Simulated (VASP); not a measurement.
# BiPt (F-43m) in VASP: further runs

The runs below take BiPt through single point, with PBEsol, PBE.

Program: VASP 6.6.1. These are calculated values, not measurements. Logs are shortened: lines on timing, memory, paths and dates and some standing lists are left out, and cuts for length are marked.

**1. The cell of the first run**

The structure is cubic, space group F-43m (No. 216). Conventional cell: a = 6.242 Å, b = 6.242 Å, c = 6.242 Å, α = 90.00°, β = 90.00°, γ = 90.00°. Pt (site symmetry -43m) has 4 Bi at 2.70 Å within 3.6 Å. Bi (site symmetry -43m) has 4 Pt at 2.70 Å within 3.6 Å.

**2. Single point, PBEsol**

INCAR

```
SYSTEM = BiPt
PREC     = Accurate       ! precision mode
ENCUT    = 500            ! plane-wave cutoff, eV
EDIFF    = 1E-6           ! SCF threshold, eV
ISMEAR   = 0              ! smearing method
SIGMA    = 0.05           ! smearing width, eV
LREAL    = .FALSE.        ! projectors in reciprocal space
LASPH    = .TRUE.         ! aspherical terms in the spheres
NELM     = 120            ! most SCF steps
ALGO     = Normal         ! electronic algorithm
ISIF     = 2              ! what is computed and relaxed
LWAVE    = .FALSE.        ! write WAVECAR
LCHARG   = .FALSE.        ! write CHGCAR
GGA      = PS             ! functional
NBANDS   = 20             ! bands
GGA_COMPAT= .FALSE.
```

KPOINTS

```
regular mesh
0
G
  10 10 10
  0 0 0
```

POSCAR

```
BiPt
1.0
    0.0000000000      3.1208770366      3.1208770366
    3.1208770366      0.0000000000      3.1208770366
    3.1208770366      3.1208770366      0.0000000000
Pt Bi
1 1
Direct
    0.0000000000      0.0000000000      0.0000000000
    0.2500000000      0.2500000000      0.2500000000
```

Potentials or basis: VASP PAW PBE potentials, release 64 (Pt, Bi_d).

Launch:

```bash
cat potpaw_PBE.64/Pt/POTCAR potpaw_PBE.64/Bi_d/POTCAR > POTCAR
mpirun -np 1 vasp_std > vasp.out
```

OUTCAR:

```text
SYSTEM = BiPt
   PREC = Accurate
   ENCUT = 500
   EDIFF = 1E-6
   ISMEAR = 0
   LREAL = .FALSE.
   LASPH = .TRUE.
   NELM = 120
   ISIF = 2
   GGA = PS

 ion  position               nearest neighbor table
   1  0.000  0.000  0.000-   2 2.70   2 2.70   2 2.70   2 2.70
   2  0.250  0.250  0.250-   1 2.70   1 2.70   1 2.70   1 2.70

  LATTYP: Found a face centered cubic cell.
 ALAT       =     6.2417540732

  Lattice vectors:

 A1 = (   0.0000000000,   3.1208770366,   3.1208770366)
 A2 = (   3.1208770366,   0.0000000000,   3.1208770366)
 A3 = (   3.1208770366,   3.1208770366,   0.0000000000)

Analysis of symmetry for initial positions (statically):
=====================================================================
 Subroutine PRICEL returns:
 Original cell was already a primitive cell.

 Routine SETGRP: Setting up the symmetry group for a
 face centered cubic supercell.

 Subroutine GETGRP returns: Found 24 space group operations
 (whereof 24 operations were pure point group operations)
 out of a pool of 48 trial point group operations.

The static configuration has the point symmetry T_d .

Analysis of symmetry for dynamics (positions and initial velocities):
=====================================================================
 Subroutine PRICEL returns:
 Original cell was already a primitive cell.

 Routine SETGRP: Setting up the symmetry group for a
 face centered cubic supercell.

 Subroutine GETGRP returns: Found 24 space group operations
 (whereof 24 operations were pure point group operations)
 out of a pool of 48 trial point group operations.

The dynamic configuration has the point symmetry T_d .

 Subroutine INISYM returns: Found 24 space group operations
 (whereof 24 operations are pure point group operations),
 and found     1 'primitive' translations

----------------------------------------------------------------------------------------

                                     Primitive cell

  volume of cell :      60.7939

  direct lattice vectors                    reciprocal lattice vectors
     0.000000000  3.120877037  3.120877037    -0.160211375  0.160211375  0.160211375
     3.120877037  0.000000000  3.120877037     0.160211375 -0.160211375  0.160211375
     3.120877037  3.120877037  0.000000000     0.160211375  0.160211375 -0.160211375

  length of vectors
     4.413586632  4.413586632  4.413586632     0.277494241  0.277494241  0.277494241

  position of ions in fractional coordinates (direct lattice)
     0.000000000  0.000000000  0.000000000
     0.250000000  0.250000000  0.250000000

  ion indices of the primitive-cell ions
   primitive index   ion index
                 1           1
                 2           2

----------------------------------------------------------------------------------------

 KPOINTS: regular mesh

Automatic generation of k-mesh.
 Grid dimensions read from file:
 generate k-points for:   10   10   10

 Generating k-lattice:

  Cartesian coordinates                     Fractional coordinates (reciprocal lattice)
    -0.016021137  0.016021137  0.016021137     0.100000000  0.000000000  0.000000000
     0.016021137 -0.016021137  0.016021137     0.000000000  0.100000000  0.000000000
     0.016021137  0.016021137 -0.016021137     0.000000000  0.000000000  0.100000000

  Length of vectors
     0.027749424  0.027749424  0.027749424

  Shift w.r.t. Gamma in fractional coordinates (k-lattice)
     0.000000000  0.000000000  0.000000000

 Subroutine IBZKPT returns following result:
 ===========================================

 Found     47 irreducible k-points:

 Following reciprocal coordinates:
            Coordinates               Weight
  0.000000  0.000000  0.000000      1.000000
  0.100000  0.000000  0.000000      8.000000
  0.200000  0.000000  0.000000      8.000000
  0.300000  0.000000  0.000000      8.000000
  0.400000  0.000000  0.000000      8.000000
  0.500000  0.000000  0.000000      4.000000
[... 16 lines left out ...]
  0.300000  0.300000  0.000000      6.000000
  0.400000  0.300000  0.000000     24.000000
 [... further k-points ...]
   k-points           NKPTS =     47   k-points in BZ     NKDIM =     47   number of bands    NBANDS=     20
   number of dos      NEDOS =    301   number of ions     NIONS =      2
   total plane-waves  NPLWV =  32768
   dimension x,y,z NGX =    32 NGY =   32 NGZ =   32
   dimension x,y,z NGXF=    64 NGYF=   64 NGZF=   64
   ions per type =               1   1
   NGX,Y,Z   is equivalent  to a cutoff of  12.05, 12.05, 12.05 a.u.
   NGXF,Y,Z  is equivalent  to a cutoff of  24.11, 24.11, 24.11 a.u.
 SYSTEM =  BiPt
   PREC   = accura    normal or accurate (medium, high low for compatibility)
   ISTART =      0    job   : 0-new  1-cont  2-samecut
   ICHARG =      2    charge: 1-file 2-atom 10-const
   ISPIN  =      1    spin polarized calculation?
   LNONCOLLINEAR =      F non collinear calculations
   LSORBIT =      F    spin-orbit coupling
   LASPH  =      T    aspherical Exc in radial PAW
   ENCUT  =  500.0 eV  36.75 Ry    6.06 a.u.   8.05  8.05  8.05*2*pi/ulx,y,z
   NELM   =    120;   NELMIN=  2; NELMDL= -5     # of ELM steps
   EDIFF  = 0.1E-05   stopping-criterion for ELM
   LREAL  =      F    real-space projection
   EDIFFG = 0.1E-04   stopping-criterion for IOM
   NSW    =      0    number of steps for IOM
   IBRION =     -1    ionic relax: 0-MD 1-quasi-New 2-CG
   NFREE  =      0    steps in history (QN), initial steepest desc. (CG)
   ISIF   =      2    stress and relaxation
   ISYM   =      2    0-nonsym 1-usesym 2-fastsym
   POTIM  = 0.5000    time-step for ionic-motion
   TEBEG  =    0.0;   TEEND  =   0.0 temperature during run
   PSTRESS=    0.0 pullay stress
   NELECT =      25.0000    total number of electrons
   NUPDOWN=      -1.0000    fix difference up-down
   EMIN   =  10.00;   EMAX   =-10.00  energy-range for DOS
   EFERMI =   0.00;   METHOD = LEGACY
   ISMEAR =     0;   SIGMA  =   0.05  broadening in eV -4-tet -1-fermi 0-gaus
   EFERMI_NEDOS =   21; number of points for ismear=-14 and -15
   IALGO  =     38    algorithm
   IMIX   =      4    mixing-type and parameters
     AMIX     =   0.40;   BMIX     =  1.00
     AMIX_MAG =   1.60;   BMIX_MAG =  1.00
  volume/ion in A,a.u.               =      30.40       205.13
  Fermi-wavevector in a.u.,A,eV,Ry     =   1.217404  2.300561 20.164832  1.482073
  Thomas-Fermi vector in A             =   2.352726
   LORBIT       =      0    0 simple, 1 ext, 2 COOP (PROOUT), +10 PAW based schemes
   GGA     = PS    functional components
   LHFCALC =     F    Hartree Fock is set to
   AEXX    =    0.0000 exact exchange contribution
   IVDW    =     0    specifies the selected vdW correction
   LEPSILON=     F    determine dielectric tensor
   LRPA    =     F    only Hartree local field effects (RPA)
 non-spin polarized calculation
 Gauss-broadening in eV      SIGMA  =   0.05
  energy-cutoff  :      500.00
  volume of cell :       60.79
 maximum number of plane-waves:      1572
   NGX = 17   NGY = 17   NGZ = 17

 number of electron      25.0000009 magnetization

 Free energy of the ion-electron system (eV)
  ---------------------------------------------------
  ext. energy  EPLUGINS =         0.00000000
  ---------------------------------------------------
  free energy    TOTEN  =       -10.76788842 eV

  energy without entropy =      -10.76610779  energy(sigma->0) =      -10.76699810

 E-fermi :   5.2599     XC(G=0):  -9.8089

 val. band max:        5.2097727985   @ k =   0.3000   0.2000   0.1000
 cond. band min:       5.2676752526   @ k =  -0.4000   0.4000   0.1000
 fundamental gap:      0.0579024540
 Fermi energy:         5.2598891476

 k-point     1 :       0.0000    0.0000    0.0000
  band No.  band energies     occupation
      1     -17.3995      2.00000
      2     -17.3995      2.00000
      3     -17.3995      2.00000
      4     -17.3595      2.00000
      5     -17.3595      2.00000
      6      -6.6504      2.00000
[... 12 lines left out ...]
     19      12.6546      0.00000
     20      15.5659      0.00000

 k-point     2 :       0.1000    0.0000    0.0000
  band No.  band energies     occupation
      1     -17.4003      2.00000
      2     -17.3993      2.00000
      3     -17.3993      2.00000
      4     -17.3592      2.00000
      5     -17.3592      2.00000
      6      -6.5811      2.00000
[... 12 lines left out ...]
     19      13.6267      0.00000
     20      15.3300      0.00000

 k-point     3 :       0.2000    0.0000    0.0000
  band No.  band energies     occupation
      1     -17.4023      2.00000
      2     -17.3985      2.00000
      3     -17.3985      2.00000
      4     -17.3583      2.00000
      5     -17.3583      2.00000
      6      -6.3906      2.00000
[... 12 lines left out ...]
     19      13.8192      0.00000
     20      15.3756      0.00000

 k-point     4 :       0.3000    0.0000    0.0000
  band No.  band energies     occupation
      1     -17.4049      2.00000
      2     -17.3975      2.00000
      3     -17.3975      2.00000
      4     -17.3571      2.00000
      5     -17.3571      2.00000
      6      -6.1334      2.00000
[... 12 lines left out ...]
     19      13.6330      0.00000
     20      15.7669      0.00000

 k-point     5 :       0.4000    0.0000    0.0000
  band No.  band energies     occupation
      1     -17.4069      2.00000
      2     -17.3967      2.00000
      3     -17.3967      2.00000
      4     -17.3562      2.00000
      5     -17.3562      2.00000
      6      -5.9037      2.00000
[... 12 lines left out ...]
     19      14.8744      0.00000
     20      16.5151      0.00000

 k-point     6 :       0.5000    0.0000    0.0000
  band No.  band energies     occupation
      1     -17.4077      2.00000
      2     -17.3963      2.00000
      3     -17.3963      2.00000
      4     -17.3559      2.00000
      5     -17.3559      2.00000
      6      -5.8098      2.00000
[... 12 lines left out ...]
     19      15.9208      0.00000
     20      16.9830      0.00000

 k-point     7 :       0.1000    0.1000    0.0000
  band No.  band energies     occupation
      1     -17.4013      2.00000
      2     -17.3988      2.00000
      3     -17.3988      2.00000
      4     -17.3597      2.00000
      5     -17.3585      2.00000
      6      -6.5579      2.00000
[... 12 lines left out ...]
     19      13.7990      0.00000
     20      14.6284      0.00000
[... 277 lines left out ...]
 k-point    20 :      -0.4000    0.2000    0.0000
  band No.  band energies     occupation
      1     -17.4058      2.00000
      2     -17.3995      2.00000
      3     -17.3953      2.00000
      4     -17.3567      2.00000
      5     -17.3542      2.00000
      6      -5.6933      2.00000
[... 12 lines left out ...]
     19      15.4337      0.00000
     20      16.2927      0.00000

 k-point    21 :      -0.3000    0.2000    0.0000
  band No.  band energies     occupation
      1     -17.4046      2.00000
      2     -17.3994      2.00000
      3     -17.3964      2.00000
      4     -17.3561      2.00000
      5     -17.3558      2.00000
      6      -5.8255      2.00000
[... 12 lines left out ...]
     19      15.4957      0.00000
     20      16.0312      0.00000

 k-point    22 :      -0.2000    0.2000    0.0000
  band No.  band energies     occupation
      1     -17.4042      2.00000
      2     -17.3981      2.00000
      3     -17.3977      2.00000
      4     -17.3573      2.00000
      5     -17.3562      2.00000
      6      -6.0442      2.00000
[... 12 lines left out ...]
     19      14.9252      0.00000
     20      16.0985      0.00000

 k-point    23 :       0.3000    0.3000    0.0000
  band No.  band energies     occupation
      1     -17.4113      2.00000
      2     -17.3942      2.00000
      3     -17.3942      2.00000
      4     -17.3611      2.00000
      5     -17.3521      2.00000
      6      -5.9531      2.00000
[... 12 lines left out ...]
     19      14.8402      0.00000
     20      18.0918      0.00000

 k-point    24 :       0.4000    0.3000    0.0000
  band No.  band energies     occupation
      1     -17.4126      2.00000
      2     -17.3940      2.00000
      3     -17.3933      2.00000
      4     -17.3610      2.00000
      5     -17.3509      2.00000
      6      -5.7676      2.00000
[... 12 lines left out ...]
     19      16.3335      0.00000
     20      17.9642      0.00000

 [... further k-points ...]

------------------------ aborting loop because EDIFF is reached ----------------------------------------

  FORCE on cell =-STRESS in cart. coord.  units (eV):
  Direction    XX          YY          ZZ          XY          YZ          ZX
  --------------------------------------------------------------------------------------
  -------------------------------------------------------------------------------------
  Total       -1.3110240     -1.3110240     -1.3110240     -0.0000000      0.0000000      0.0000000
  in kB      -34.5510515    -34.5510515    -34.5510515     -0.0000000      0.0000000      0.0000000
  external PRESSURE =     -34.5510515 kB  Pullay stress =       0.0000000 kB

 VOLUME and BASIS-vectors are now :
 -----------------------------------------------------------------------------
  energy-cutoff  :      500.00
  volume of cell :       60.79
      direct lattice vectors                 reciprocal lattice vectors
     0.000000000  3.120877037  3.120877037    -0.160211375  0.160211375  0.160211375
     3.120877037  0.000000000  3.120877037     0.160211375 -0.160211375  0.160211375
     3.120877037  3.120877037  0.000000000     0.160211375  0.160211375 -0.160211375

 POSITION                                       TOTAL-FORCE (eV/Angst)
 -----------------------------------------------------------------------------------
      0.00000      0.00000      0.00000         0.000000      0.000000      0.000000
      1.56044      1.56044      1.56044        -0.000000     -0.000000     -0.000000
 -----------------------------------------------------------------------------------
    total drift:                                0.000000      0.000000      0.000000

  FREE ENERGIE OF THE ION-ELECTRON SYSTEM (eV)
  ---------------------------------------------------
  free  energy   TOTEN  =       -10.7678884197 eV

  energy  without entropy=      -10.7661077902  energy(sigma->0) =      -10.76699810
```

It took 53 s on 1 thread of Intel Xeon (Emerald Rapids), shared host; peak memory 0.21 GiB.

What came out:

| Property | Result |
| --- | --- |
| Free energy | -10.7679 eV |
| Pressure | -3.5 GPa |
| Band gap on the k mesh | zero (an odd number of electrons rules out a gap without spin polarisation) |

Caveat: the cell stands under tension; the PAW data sets were made with another functional, which shifts forces and pressure a little; spin-orbit coupling is left out, which moves the levels of the heavy elements.

**3. Single point, PBE (29.79 Å³/atom)**

This run uses another cell than the first one, of 29.79 Å³/atom.

INCAR

```
SYSTEM = BiPt
ALGO     = Normal         ! electronic algorithm
EDIFF    = 1E-6           ! SCF threshold, eV
ENCUT    = 500            ! plane-wave cutoff, eV
GGA      = PE             ! functional
GGA_COMPAT= .False.      
ISIF     = 2              ! what is computed and relaxed
ISMEAR   = 0              ! smearing method
LASPH    = .True.         ! aspherical terms in the spheres
LCHARG   = .True.         ! write CHGCAR
LELF     = .True.         ! ELF
LREAL    = .False.        ! projectors in reciprocal space
LVHAR    = .True.       
LWAVE    = .False.        ! write WAVECAR
NBANDS   = 20             ! bands
NELM     = 120            ! most SCF steps
PREC     = Accurate       ! precision mode
SIGMA    = 0.05           ! smearing width, eV
```

KPOINTS

```
k-points
0
Gamma
  10 10 10
  0 0 0
```

POSCAR

```
BiPt
1.0
    0.0000000000      3.0999309220      3.0999309220
    3.0999309220      0.0000000000      3.0999309220
    3.0999309220      3.0999309220      0.0000000000
Pt Bi
1 1
Direct
    0.0000000000      0.0000000000      0.0000000000
    0.2500000000      0.2500000000      0.2500000000
```

Potentials or basis: VASP PAW PBE potentials, release 64 (Pt, Bi_d).

Launch:

```bash
cat potpaw_PBE.64/Pt/POTCAR potpaw_PBE.64/Bi_d/POTCAR > POTCAR
mpirun -np 1 vasp_std > vasp.out
```

Wall time 38 s (1 thread of Intel Xeon 8481C, shared host); peak memory 0.21 GiB.

The run converged. Its results:

| Quantity | Value |
| --- | --- |
| Free energy | -9.7266 eV |
| Pressure | 1.4 GPa |
| Band gap on the k mesh | zero (an odd number of electrons rules out a gap without spin polarisation) |

Levels at points of the mesh, in eV from the Fermi level:
```
           k point  band 8  band 9  band 10  band 11  band 12  band 13  band 14  band 15  band 16  band 17
(0.00, 0.00, 0.00)   -3.99   -3.99    -2.57    -2.57     1.73     3.86     3.86     3.86     6.24     6.24
(0.50, 0.00, 0.00)   -3.74   -3.74    -2.53    -2.53    -2.32     1.86     1.86     3.08     7.43     7.43
(0.50, 0.50, 0.00)   -3.07   -3.07    -2.50    -2.45    -2.22    -0.45    -0.45     4.17     4.51    11.61
```

Caveat: spin-orbit coupling is left out, which moves the levels of the heavy elements.

The gap in the log of VASP goes by the Fermi energy; the results here count the filled bands.